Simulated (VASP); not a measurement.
VASP runs on Ta (bcc) share one base input (PBE GGA, plane waves, VASP's PBE PAW potentials (set 64)) and change the settings named in each case.

File KPOINTS:
```
Automatic mesh
0
Gamma
  14 14 14
0 0 0
```

### INCAR
```
SYSTEM  =  Ta
PREC  =  Accurate; ENCUT  =  400; LREAL  =  .FALSE.
LASPH  =  .TRUE.
EDIFF  =  1E-6; NELM  =  100; ALGO  =  Normal
LMAXMIX  =  6
ISMEAR  =  1; SIGMA  =  0.1
GGA  =  PE
ISIF  =  2
LWAVE  =  .FALSE.; LCHARG  =  .FALSE.
```

POSCAR:
```
Ta
1
   -1.6793220000     1.6312140000     1.6036230000
    1.6793220000    -1.6312140000     1.6036230000
    1.6793220000     1.6312140000    -1.6036230000
Ta
1
Direct
  0.0000000000   0.0000000000   0.0000000000
```

POTCAR, in this order: Ta_pv (PBE.64 set). Program: vasp_std.

```json
[
 {"change": "base run", "irreducible k-points": "428"},
 {"change": "ISYM = -1", "irreducible k-points": "2744"},
 {"change": "ISYM = 0", "irreducible k-points": "1376"},
 {"change": "ISYM = 1", "irreducible k-points": "428"},
 {"change": "SYMPREC = 1E-3", "irreducible k-points": "428"}
]
```
 Unless said otherwise, spin-orbit coupling is left out, though it shifts the bands of the heavy elements here.

Left out are runs that ran out of time, are held back, or changed the cell or the kind of run, fixed moments of cells without a moment, rows past the twelfth, gaps on odd meshes, pressures of charged cells and columns that move by less than the noise.

The compound is Ta in the bcc structure. The cell was not relaxed at this level, it is distorted from the ideal structure.
